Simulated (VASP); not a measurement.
**MoSeS: single point with PBE+D3(BJ)**

MoSeS, a slab with vacuum:

```xyz
3
Lattice="3.1786 0.0000 0.0000 -1.5893 2.7527 0.0000 0.0000 0.0000 32.0000" Properties=species:S:1:pos:R:3 pbc="T T T"
Mo    0.0000    0.0000   16.0761
S     0.0000    1.8351   17.6380
Se    1.5893    0.9176   14.2858
```

The cell was built by a generator and needn't be a form met in nature.

```yaml
Program: VASP 6.6.1
Task: single point
Functional: PBE
Dispersion: D3(BJ)
Potentials_or_basis: VASP PAW PBE potentials, release 64 (Mo_sv, S, Se)
Cutoff: 520 eV
k_mesh: 6 × 6 × 1
Occupations: gaussian, width 0.1 eV
Spin: no spin polarisation
Dipole_correction: yes
Further_INCAR_settings: ALGO = Normal; EDIFF = 1e-07; NBANDS = 20
```

| Quantity | Value |
| --- | --- |
| Largest force | 0.038 eV/Å |
| Band gap on the k mesh | none (metal or under the smearing width) |
| Dispersion energy per atom | -0.338 eV |

Forces in eV/Å, atoms in the order of the input:
```
Mo   0.000  0.000  0.038
S    0.000  0.000 -0.008
Se   0.000  0.000 -0.031
```

Levels at points of the mesh, in eV from the Fermi level:
| k point | band 10 | band 11 | band 12 | band 13 | band 14 | band 15 | band 16 | band 17 |
| --- | --- | --- | --- | --- | --- | --- | --- | --- |
| (0.00, 0.00, 0.00) | -3.35 | -1.21 | -0.82 | -0.82 | 0.41 | 0.41 | 3.28 | 3.28 |
| (0.50, 0.00, 0.00) | -3.76 | -2.95 | -2.18 | -1.23 | 1.22 | 1.62 | 3.25 | 3.80 |

Run time: 69 s on 1 thread of Intel(R) Xeon(R) Platinum 8488C (Sapphire Rapids), with other jobs on the host, peak memory 0.37 GiB.

Caveat: the k mesh is coarse (spacing up to 0.38 Å⁻¹), so the values aren't converged.
